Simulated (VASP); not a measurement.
Computed with LDA (Ceperley-Alder, Perdew-Zunger), VASP's LDA PAW potentials (set 64) (plane waves; VASP).

VASP ran on this input.

INCAR:
```
EDIFF = 1E-8   # SCF stop (eV)
LWAVE = .False.
LCHARG = .False.
ALGO = Normal   # blocked Davidson
NSW = 30   # most ionic steps
PREC = Accurate
LMAXMIX = 4   # l cut-off of mixed one-centre charges
SIGMA = 0.1   # width (eV)
LASPH = .True.   # aspherical one-centre terms
ISMEAR = 1
NELM = 100
SYSTEM = Mg2Sn
IBRION = 1
EDIFFG = -0.001   # ionic stop
ISIF = 2   # forces and stress, cell fixed
LREAL = .False.   # projection in real space or not
ENCUT = 400
```

**POSCAR**
```
Mg2Sn
1.0
  0.0000000000   3.3259094557   3.3259094557
  3.3259094557   0.0000000000   3.3259094557
  3.3259094557   3.3259094557   0.0000000000
Mg Sn
2 1
Cart
  1.6629547279   1.6629547279   1.6629547279
  4.9888641836   4.9888641836   4.9888641836
  3.3259094557   0.0000000000   3.3259094557
```

**KPOINTS**
```
Automatic
0
Gamma
 7 7 7
0 0 0
```

POTCAR, in this order: Mg Sn_d (LDA.64 set). Program: vasp_std.

What VASP printed:

File OSZICAR:
```
       N       E                     dE             d eps       ncg     rms          rms(c)
DAV:   1     0.813298301345E+02    0.81330E+02   -0.75030E+03   530   0.122E+03
DAV:   2    -0.310401645608E+01   -0.84434E+02   -0.83095E+02   530   0.284E+02
DAV:   3    -0.916525984822E+01   -0.60612E+01   -0.60104E+01   680   0.812E+01
DAV:   4    -0.930436557225E+01   -0.13911E+00   -0.13909E+00   609   0.136E+01
DAV:   5    -0.930936776765E+01   -0.50022E-02   -0.50020E-02   725   0.224E+00    0.349E+00
DAV:   6    -0.901190678570E+01    0.29746E+00   -0.31658E-01   605   0.240E+00    0.190E+00
DAV:   7    -0.892732981633E+01    0.84577E-01   -0.24427E-01   640   0.323E+00    0.449E-01
DAV:   8    -0.892616856510E+01    0.11613E-02   -0.16173E-02   615   0.164E+00    0.171E-01
DAV:   9    -0.892602641582E+01    0.14215E-03   -0.15680E-03   635   0.506E-01    0.418E-02
DAV:  10    -0.892597014771E+01    0.56268E-04   -0.16069E-04   622   0.772E-02    0.148E-02
DAV:  11    -0.892597000493E+01    0.14278E-06   -0.28833E-05   640   0.500E-02    0.786E-03
DAV:  12    -0.892596970988E+01    0.29505E-06   -0.90101E-07   640   0.132E-02    0.532E-03
DAV:  13    -0.892596956090E+01    0.14898E-06   -0.42719E-07   655   0.705E-03    0.659E-04
DAV:  14    -0.892596955943E+01    0.14732E-08   -0.31206E-08   595   0.157E-03
   1 F= -.89259696E+01 E0= -.89260201E+01  d E =-.892597E+01
```

File OUTCAR:
```
------------------------ aborting loop because EDIFF is reached ----------------------------------------
  FORCE on cell =-STRESS in cart. coord.  units (eV):
  Direction    XX          YY          ZZ          XY          YZ          ZX
  --------------------------------------------------------------------------------------
  Total       -0.0270546     -0.0270546     -0.0270546     -0.0000000     -0.0000000      0.0000000
  in kB       -0.5891020     -0.5891020     -0.5891020     -0.0000000     -0.0000000      0.0000000
  external PRESSURE =      -0.5891020 kB  Pullay stress =       0.0000000 kB
  volume of cell :       73.58
      direct lattice vectors                 reciprocal lattice vectors
     0.000000000  3.325909456  3.325909456    -0.150334820  0.150334820  0.150334820
     3.325909456  0.000000000  3.325909456     0.150334820 -0.150334820  0.150334820
     3.325909456  3.325909456  0.000000000     0.150334820  0.150334820 -0.150334820
  FREE ENERGIE OF THE ION-ELECTRON SYSTEM (eV)
  ---------------------------------------------------
  free  energy   TOTEN  =        -8.9259695594 eV

  energy  without entropy=       -8.9261212489  energy(sigma->0) =       -8.92602012

 reached required accuracy - stopping structural energy minimisation
```
(Selected blocks of OUTCAR.)

The structure comes from a computed database's Mg2Sn entry (Fm-3m); how it stands against other phases isn't given here. It was relaxed first. The start is the result of an earlier pass.
